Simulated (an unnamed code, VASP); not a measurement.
**NiS2: VASP beside the unnamed code**

One calculation is typed for both programs; each brings its own data sets. How far apart do they land? The cell is taken from a series of runs on this material, whose earlier steps may have relaxed, scaled, displaced or heated it; both programs get it as it stands.

Program: the unnamed code. Level of theory: plane waves, with VASP 6.6.1 beside it; LDA. Results are calculated unless marked as measured.

**1. The starting structure**

The cell holds 3 atoms: 1 Ni and 2 S. Its edges and angles: a = 3.405 Å, b = 3.405 Å, c = 30.000 Å, α = 90.0°, β = 90.0°, γ = 120.0°. Vacuum lies along c.

**2. VASP: zone-centre phonons, LDA**

Second derivatives magnify differences that forces hide, and they need a tight electronic threshold.

Lines of VASP's logs that name or quote its potential files are left out.

INCAR reads:

```
SYSTEM = NiS2
PREC = Accurate
ENCUT = 600
EDIFF = 1E-08
NELM = 120
ISMEAR = 1
SIGMA = 0.15
LREAL = .FALSE.
ALGO = Normal
GGA = PW92
NBANDS = 17
LASPH = .TRUE.
LORBIT = 11
LWAVE = .FALSE.
LCHARG = .FALSE.
ISIF = 2
IBRION = 8
GGA_COMPAT = .FALSE.
NELMDL = -8
KPAR = 2
```

POSCAR reads:

```
NiS2
1.0
    3.4050762795      0.0000000000      0.0000000000
   -1.7025381397      2.9488825598      0.0000000000
    0.0000000000      0.0000000000     30.0000000000
Ni S
1 2
Direct
    0.3333333333      0.6666666667      0.3333333333
    0.6666666666      0.3333333334      0.3689680748
    0.6666666666      0.3333333334      0.2976985918
```

KPOINTS reads:

```
Automatic mesh
0
Gamma
18 18 1
0 0 0
```

PAW data sets: Ni and S (LDA family, release 64).

On the command line:

```console
mpirun -np 2 vasp_std
```

Numbers of over 12 decimals in the logs are rounded to 6 here.

The log of the run:

```text
[banner, memory and clock lines left out]
running    2 mpi-ranks, on    1 nodes
 distrk:  each k-point on    1 cores,    2 groups
 distr:  one band on    1 cores,    1 groups

 POSCAR found type information on POSCAR NiS
 POSCAR found :  2 types and       3 ions
|                                                                             |
|               ----> ADVICE to this user running VASP <----                  |
|                                                                             |
|     You enforced a specific xc type in the INCAR file but a different       |
|     [... a line on the potential file left out ...]
|     I HOPE YOU KNOW WHAT YOU ARE DOING!                                     |
|                                                                             |

 LDA part: xc-table for (Slater(with rela. corr.)+PW92), standard interpolation
 POSCAR, INCAR and KPOINTS ok, starting setup
 FFT: planning ... GRIDC
 FFT: planning ... GRID_SOFT
 FFT: planning ... GRID
 WAVECAR not read
 entering main loop
       N       E                     dE             d eps       ncg     rms          rms(c)
DAV:   1     0.167642185152E+03    0.16764E+03   -0.77922E+03  1258   0.104E+03
DAV:   2     0.700304891207E+01   -0.16064E+03   -0.15316E+03  1664   0.221E+02
DAV:   3    -0.167814500071E+02   -0.23784E+02   -0.23299E+02  1673   0.921E+01
DAV:   4    -0.175770276363E+02   -0.79558E+00   -0.79029E+00  1755   0.204E+01
DAV:   5    -0.175971366667E+02   -0.20109E-01   -0.20075E-01  1862   0.296E+00
DAV:   6    -0.175979016356E+02   -0.76497E-03   -0.76321E-03  1975   0.479E-01
DAV:   7    -0.175979197148E+02   -0.18079E-04   -0.18068E-04  1953   0.647E-02
DAV:   8    -0.175979204898E+02   -0.77501E-06   -0.77483E-06  1987   0.105E-02    0.188E+01
DAV:   9    -0.214217764226E+02   -0.38239E+01   -0.56090E+01  1331   0.121E+02    0.247E+01
DAV:  10    -0.166127254156E+02    0.48091E+01   -0.75482E+00  1519   0.843E+01    0.997E+00
DAV:  11    -0.171950542768E+02   -0.58233E+00   -0.12157E+01  1871   0.632E+01    0.104E+01
DAV:  12    -0.162430295839E+02    0.95202E+00   -0.79468E+00  1448   0.371E+01    0.176E+00
DAV:  13    -0.162325292781E+02    0.10500E-01   -0.19066E-01  1665   0.410E+00    0.111E+00
DAV:  14    -0.162242843423E+02    0.82449E-02   -0.11639E-02  2019   0.152E+00    0.708E-01
[...]
DAV:  29    -0.162198373791E+02   -0.19028E-05   -0.11087E-07  1648   0.118E-03    0.812E-04
DAV:  30    -0.162198376497E+02   -0.27061E-06   -0.69386E-09  1519   0.104E-03    0.463E-04
DAV:  31    -0.162198379382E+02   -0.28852E-06   -0.91035E-09  1286   0.862E-04    0.133E-04
DAV:  32    -0.162198380949E+02   -0.15665E-06   -0.28084E-09  1306   0.449E-04    0.111E-04
DAV:  33    -0.162198381404E+02   -0.45552E-07    0.63334E-10  1347   0.133E-04    0.797E-05
DAV:  34    -0.162198381639E+02   -0.23453E-07    0.86807E-10  1261   0.165E-04    0.310E-05
DAV:  35    -0.162198381785E+02   -0.14611E-07    0.94995E-10  1215   0.824E-05    0.284E-05
DAV:  36    -0.162198381808E+02   -0.22817E-08    0.11520E-09  1250   0.308E-05
   1 F= -.16219838E+02 E0= -.16219926E+02  d E =0.264523E-03
 Linear response reoptimize wavefunctions to high precision
DAV:   1    -0.162198381835E+02   -0.27226E-08    0.11403E-09  1104   0.461E-05
DAV:   2    -0.162198381835E+02    0.36380E-10    0.11646E-09  1374   0.122E-05
DAV:   3    -0.162198381835E+02   -0.54570E-11    0.11641E-09  1219   0.536E-06
 Linear response DOF=           4
 Linear response progress:
  Degree of freedom:   1/  4
       N       E                     dE             d eps       ncg     rms          rms(c)
RMM:   1    -0.199752697832E+00   -0.19975E+00   -0.15779E-01  9348   0.310E+00
RMM:   2    -0.189696288886E+00    0.10056E-01   -0.86615E-03  8013   0.930E-01    0.243E-01
RMM:   3    -0.189796530647E+00   -0.10024E-03   -0.83930E-04  8698   0.198E-01    0.140E-01
RMM:   4    -0.190190137956E+00   -0.39361E-03   -0.22870E-04  9082   0.104E-01    0.171E-02
RMM:   5    -0.190242346121E+00   -0.52208E-04   -0.84156E-06  9615   0.234E-02    0.706E-03
RMM:   6    -0.190235370284E+00    0.69758E-05   -0.41481E-06  8633   0.109E-02    0.461E-03
RMM:   7    -0.190233767186E+00    0.16031E-05   -0.27069E-06  8151   0.871E-03    0.120E-03
RMM:   8    -0.190229322969E+00    0.44442E-05   -0.57844E-08  9789   0.234E-03    0.477E-04
RMM:   9    -0.190227998475E+00    0.13245E-05    0.58396E-08  9751   0.929E-04    0.143E-04
RMM:  10    -0.190227324251E+00    0.67422E-06    0.39967E-08 10141   0.325E-04    0.610E-05
RMM:  11    -0.190227202420E+00    0.12183E-06   -0.10810E-08 10174   0.107E-04    0.133E-05
RMM:  12    -0.190227160415E+00    0.42005E-07   -0.42792E-09 10474   0.417E-05    0.674E-06
RMM:  13    -0.190227180618E+00   -0.20203E-07    0.14754E-08  9570   0.284E-05    0.168E-06
RMM:  14    -0.190227183047E+00   -0.24290E-08   -0.56611E-09 10561   0.198E-05    0.658E-07
 first order change of Fermi-energy  -0.78341E-03
 force on displaced ion       1 direction 1 :  -7.644   0.003   0.000
 Linear response progress:
  Degree of freedom:   2/  4
       N       E                     dE             d eps       ncg     rms          rms(c)
RMM:   1    -0.206020116055E+00   -0.20602E+00   -0.13051E-01  2157   0.276E+00
RMM:   2    -0.198368611535E+00    0.76515E-02   -0.65836E-03  1785   0.885E-01    0.265E-01
RMM:   3    -0.198497386604E+00   -0.12878E-03   -0.11974E-03  1968   0.225E-01    0.149E-01
RMM:   4    -0.198740046492E+00   -0.24266E-03   -0.21704E-04  2167   0.797E-02    0.608E-02
RMM:   5    -0.198882883038E+00   -0.14284E-03   -0.10434E-04  2177   0.518E-02    0.122E-02
RMM:   6    -0.198908030183E+00   -0.25147E-04   -0.42147E-06  2213   0.139E-02    0.666E-03
RMM:   7    -0.198913900965E+00   -0.58708E-05   -0.17845E-08  2052   0.551E-03    0.286E-03
RMM:   8    -0.198912377862E+00    0.15231E-05   -0.46092E-07  1832   0.859E-03    0.344E-03
RMM:   9    -0.198910505692E+00    0.18722E-05   -0.14958E-07  1811   0.525E-03    0.564E-04
RMM:  10    -0.198909430989E+00    0.10747E-05   -0.10974E-07  2250   0.143E-03    0.343E-04
RMM:  11    -0.198909493419E+00   -0.62430E-07   -0.15193E-08  2200   0.477E-04    0.344E-04
RMM:  12    -0.198910191035E+00   -0.69762E-06    0.96357E-09  2257   0.289E-04    0.786E-05
RMM:  13    -0.198910463268E+00   -0.27223E-06   -0.16562E-08  2340   0.212E-04    0.865E-05
RMM:  14    -0.198910343240E+00    0.12003E-06    0.97417E-09  2315   0.163E-04    0.369E-05
RMM:  15    -0.198910380941E+00   -0.37701E-07   -0.10145E-08  2421   0.694E-05    0.181E-05
RMM:  16    -0.198910346694E+00    0.34246E-07    0.39029E-08  2372   0.755E-05    0.122E-05
RMM:  17    -0.198910361691E+00   -0.14997E-07    0.17034E-08  2459   0.405E-05    0.504E-06
RMM:  18    -0.198910358973E+00    0.27183E-08   -0.19819E-09  2484   0.461E-05    0.346E-06
 first order change of Fermi-energy   0.61761E-05
 force on displaced ion       1 direction 3 :   0.000  -0.000  -3.609
 Linear response progress:
  Degree of freedom:   3/  4
       N       E                     dE             d eps       ncg     rms          rms(c)
RMM:   1    -0.101632162424E+00   -0.10163E+00    0.14261E-03 14250   0.230E+00
RMM:   2    -0.953642750673E-01    0.62679E-02   -0.67897E-03  8801   0.778E-01    0.135E-01
RMM:   3    -0.955815214257E-01   -0.21725E-03   -0.11339E-03  8937   0.214E-01    0.690E-02
RMM:   4    -0.957090392887E-01   -0.12752E-03   -0.48933E-05  9474   0.587E-02    0.280E-02
RMM:   5    -0.957944694728E-01   -0.85430E-04   -0.87455E-06  9294   0.222E-02    0.609E-03
RMM:   6    -0.957741506110E-01    0.20319E-04   -0.16612E-07  9350   0.103E-02    0.339E-03
RMM:   7    -0.957745914130E-01   -0.44080E-06    0.48450E-08  8515   0.703E-03    0.174E-03
RMM:   8    -0.957788518282E-01   -0.42604E-05   -0.85418E-07  9170   0.255E-03    0.813E-04
RMM:   9    -0.957806707423E-01   -0.18189E-05   -0.38560E-07 10359   0.816E-04    0.193E-04
RMM:  10    -0.957804747870E-01    0.19596E-06   -0.69084E-08 10364   0.254E-04    0.843E-05
RMM:  11    -0.957799561064E-01    0.51868E-06    0.45503E-08  9889   0.150E-04    0.341E-05
RMM:  12    -0.957798723022E-01    0.83804E-07    0.41540E-08 10409   0.790E-05    0.123E-05
RMM:  13    -0.957799385634E-01   -0.66261E-07    0.50840E-08 10566   0.398E-05    0.436E-06
RMM:  14    -0.957799750374E-01   -0.36474E-07    0.14274E-08 10507   0.304E-05    0.165E-06
RMM:  15    -0.957799696252E-01    0.54122E-08    0.27012E-08 10494   0.258E-05    0.818E-07
 first order change of Fermi-energy   0.54808E-03
 force on displaced ion       2 direction 1 :  -4.466   0.000  -0.003
 Linear response progress:
  Degree of freedom:   4/  4
       N       E                     dE             d eps       ncg     rms          rms(c)
RMM:   1    -0.146334671414E+00   -0.14633E+00    0.20580E-02  2930   0.235E+00
RMM:   2    -0.144995803615E+00    0.13389E-02   -0.92145E-03  2038   0.729E-01    0.453E-01
RMM:   3    -0.146639605900E+00   -0.16438E-02   -0.58852E-03  1970   0.817E-01    0.393E-01
RMM:   4    -0.146009482849E+00    0.63012E-03   -0.92091E-03  1848   0.968E-01    0.366E-01
RMM:   5    -0.145274837897E+00    0.73464E-03   -0.10962E-03  1758   0.403E-01    0.412E-02
RMM:   6    -0.145275975285E+00   -0.11374E-05   -0.17632E-04  2183   0.807E-02    0.185E-02
RMM:   7    -0.145223853182E+00    0.52122E-04   -0.13924E-05  2239   0.219E-02    0.804E-03
RMM:   8    -0.145198663674E+00    0.25190E-04   -0.29368E-06  1991   0.152E-02    0.311E-03
RMM:   9    -0.145203943144E+00   -0.52795E-05   -0.52690E-07  2272   0.470E-03    0.121E-03
RMM:  10    -0.145196905364E+00    0.70378E-05   -0.73803E-08  2036   0.231E-03    0.769E-04
RMM:  11    -0.145193165066E+00    0.37403E-05   -0.98605E-08  2143   0.134E-03    0.472E-04
RMM:  12    -0.145182534924E+00    0.10630E-04   -0.66065E-07  2307   0.184E-03    0.425E-04
RMM:  13    -0.145180855416E+00    0.16795E-05    0.62821E-08  2394   0.581E-04    0.154E-04
RMM:  14    -0.145180385124E+00    0.47029E-06   -0.29393E-07  2305   0.309E-04    0.789E-05
RMM:  15    -0.145179615938E+00    0.76919E-06   -0.35866E-07  2266   0.306E-04    0.496E-05
RMM:  16    -0.145179501997E+00    0.11394E-06   -0.28408E-07  2442   0.164E-04    0.591E-05
RMM:  17    -0.145179239688E+00    0.26231E-06   -0.23232E-07  2338   0.115E-04    0.131E-05
RMM:  18    -0.145179195770E+00    0.43918E-07   -0.17569E-07  2376   0.621E-05    0.137E-05
RMM:  19    -0.145179180608E+00    0.15162E-07   -0.51946E-08  2463   0.546E-05    0.459E-06
RMM:  20    -0.145179152573E+00    0.28035E-07   -0.32824E-08  2434   0.402E-05    0.380E-06
RMM:  21    -0.145179139510E+00    0.13063E-07   -0.22024E-08  2477   0.373E-05    0.130E-06
RMM:  22    -0.145179137019E+00    0.24910E-08    0.65504E-10  2248   0.284E-05    0.125E-06
 first order change of Fermi-energy  -0.29269E+01
 force on displaced ion       2 direction 3 :  -0.000  -0.000  -9.214
 Linear response finished
```

OUTCAR, selected parts (step 2):

```text
ion  position               nearest neighbor table
   1  0.333  0.667  0.333-   3 2.24   2 2.24   3 2.24   2 2.24   3 2.24   2 2.24
   2  0.667  0.333  0.369-   3 2.14   1 2.24   1 2.24   1 2.24
   3  0.667  0.333  0.298-   2 2.14   1 2.24   1 2.24   1 2.24

  LATTYP: Found a hexagonal cell.
 ALAT       =     3.4050762795
 C/A-ratio  =     8.8103753154

 Subroutine GETGRP returns: Found 12 space group operations
 (whereof  6 operations were pure point group operations)

The static configuration has the point symmetry C_3v.
 The point group associated with its full space group is D_3h.

 Found     37 irreducible k-points:

   k-points           NKPTS =     37   k-points in BZ     NKDIM =     37   number of bands    NBANDS=     17

   dimension x,y,z NGX =    28 NGY =   28 NGZ =  240
   dimension x,y,z NGXF=    56 NGYF=   56 NGZF=  480

   ENCUT  =  600.0 eV  44.10 Ry    6.64 a.u.   6.80  6.80 59.92*2*pi/ulx,y,z

   NELECT =      22.0000    total number of electrons

 k-points in reciprocal lattice and weights: Automatic mesh
   0.00000000  0.00000000  0.00000000       0.003
   0.05555556 -0.00000000  0.00000000       0.019
   0.11111111 -0.00000000  0.00000000       0.019
   0.16666667 -0.00000000  0.00000000       0.019
   0.22222222  0.00000000  0.00000000       0.019
   0.27777778  0.00000000  0.00000000       0.019
   0.33333333  0.00000000  0.00000000       0.019
   0.38888889  0.00000000  0.00000000       0.019
   0.44444444  0.00000000  0.00000000       0.019
[...]
0.33333333  0.27777778  0.00000000       0.037
   0.33333333  0.33333333  0.00000000       0.006

 average (electrostatic) potential at core
       1 -94.2764       2 -96.0668       3 -96.0668

  Total       -0.0074963     -0.0074963     -0.3139033     -0.0000000      0.0000000      0.0000000
  in kB       -0.0398703     -0.0398703     -1.6695557     -0.0000000      0.0000000      0.0000000
  external PRESSURE =      -0.5830988 kB  Pullay stress =       0.0000000 kB

  energy-cutoff  :      600.00
  volume of cell :      301.24
      direct lattice vectors                 reciprocal lattice vectors
     3.405076279  0.000000000  0.000000000     0.293679177  0.169555752  0.000000000
    -1.702538140  2.948882560  0.000000000     0.000000000  0.339111504  0.000000000
     0.000000000  0.000000000 30.000000000     0.000000000  0.000000000  0.033333333

 POSITION                                       TOTAL-FORCE (eV/Angst)
 -----------------------------------------------------------------------------------
     -0.00000      1.96592     10.00000        -0.000000     -0.000000     -0.000000
      1.70254      0.98296     11.06904         0.000000      0.000000     -0.141189
      1.70254      0.98296      8.93096         0.000000     -0.000000      0.141189
 -----------------------------------------------------------------------------------
    total drift:                                0.000000     -0.000000      0.000000

 Eigenvectors and eigenvalues of the dynamical matrix
 ----------------------------------------------------

   1 f  =   11.237651 THz    70.608245 2PiTHz  374.847697 cm-1    46.475170 meV
             X         Y         Z           dx          dy          dz
     -0.000000  1.965922 10.000000     0.000000    0.000000   -0.000000
      1.702538  0.982961 11.069042     0.000000   -0.000000   -0.707107
      1.702538  0.982961  8.930958    -0.000000   -0.000000    0.707107

   2 f  =    7.814573 THz    49.100412 2PiTHz  260.666106 cm-1    32.318464 meV
             X         Y         Z           dx          dy          dz
     -0.000000  1.965922 10.000000     0.688116    0.218483    0.000000
      1.702538  0.982961 11.069042    -0.466324   -0.148062   -0.000000
      1.702538  0.982961  8.930958    -0.466324   -0.148062   -0.000000

   3 f  =    7.814573 THz    49.100412 2PiTHz  260.666106 cm-1    32.318464 meV
             X         Y         Z           dx          dy          dz
     -0.000000  1.965922 10.000000     0.218483   -0.688116   -0.000000
      1.702538  0.982961 11.069042    -0.148062    0.466324    0.000000
      1.702538  0.982961  8.930958    -0.148062    0.466324    0.000000

   4 f  =    6.232639 THz    39.160827 2PiTHz  207.898468 cm-1    25.776113 meV
             X         Y         Z           dx          dy          dz
     -0.000000  1.965922 10.000000     0.000000   -0.000000    0.000000
      1.702538  0.982961 11.069042     0.673952    0.213984   -0.000000
      1.702538  0.982961  8.930958    -0.673952   -0.213984   -0.000000

   5 f  =    6.232639 THz    39.160827 2PiTHz  207.898468 cm-1    25.776113 meV
             X         Y         Z           dx          dy          dz
     -0.000000  1.965922 10.000000     0.000000    0.000000   -0.000000
      1.702538  0.982961 11.069042     0.213984   -0.673952    0.000000
      1.702538  0.982961  8.930958    -0.213984    0.673952    0.000000

   6 f  =    5.403302 THz    33.949946 2PiTHz  180.234744 cm-1    22.346250 meV
             X         Y         Z           dx          dy          dz
     -0.000000  1.965922 10.000000    -0.000000   -0.000000    0.717473
      1.702538  0.982961 11.069042    -0.000000   -0.000000   -0.492561
      1.702538  0.982961  8.930958     0.000000    0.000000   -0.492561

   7 f/i=    0.007157 THz     0.044968 2PiTHz    0.238729 cm-1     0.029599 meV
             X         Y         Z           dx          dy          dz
     -0.000000  1.965922 10.000000    -0.088681   -0.686219   -0.000000
      1.702538  0.982961 11.069042    -0.065430   -0.506299   -0.000000
      1.702538  0.982961  8.930958    -0.065430   -0.506299   -0.000000

   8 f/i=    0.007157 THz     0.044968 2PiTHz    0.238729 cm-1     0.029599 meV
             X         Y         Z           dx          dy          dz
     -0.000000  1.965922 10.000000     0.686219   -0.088681   -0.000000
      1.702538  0.982961 11.069042     0.506299   -0.065430   -0.000000
      1.702538  0.982961  8.930958     0.506299   -0.065430   -0.000000

   9 f/i=    0.039942 THz     0.250963 2PiTHz    1.332324 cm-1     0.165187 meV
             X         Y         Z           dx          dy          dz
     -0.000000  1.965922 10.000000     0.000000   -0.000000    0.696587
      1.702538  0.982961 11.069042     0.000000   -0.000000    0.507330
      1.702538  0.982961  8.930958     0.000000   -0.000000    0.507330

 ELASTIC MODULI CONTR FROM IONIC RELAXATION (kBar)
 Direction    XX          YY          ZZ          XY          YZ          ZX
 --------------------------------------------------------------------------------
 XX        -172.3294    -79.8752   -160.3097     -0.0000     -0.0000     -0.0000
 YY         -79.8752   -172.3294   -160.3097     -0.0000     -0.0000     -0.0000
 ZZ        -160.3097   -160.3097   -203.7963     -0.0000     -0.0000     -0.0000
 XY          -0.0000     -0.0000     -0.0000    -46.2271      0.0000     -0.0000
 YZ          -0.0000     -0.0000     -0.0000      0.0000    -68.5514     -0.0000
 ZX          -0.0000     -0.0000     -0.0000     -0.0000     -0.0000    -50.4294
 --------------------------------------------------------------------------------
```

This run has no spin polarisation, so a moment on Ni, if there is one, isn't seen.

(Continued in part 2 of 2.)

[Lines on the potential files, build, host, timing and source positions are cut from VASP's logs without a mark.]

[Logs are printed without paths, hosts, clocks, repeated set-up lines and the standing remarks that a program may print on its own settings, such as how far it seeks lower states.]

[Hosts, paths, dates, database ids (printed as entryN), source tags and the programs' standing remarks are cut or masked in the printed files.]

[VASP runs that did not converge can be left out without a line of their own.]
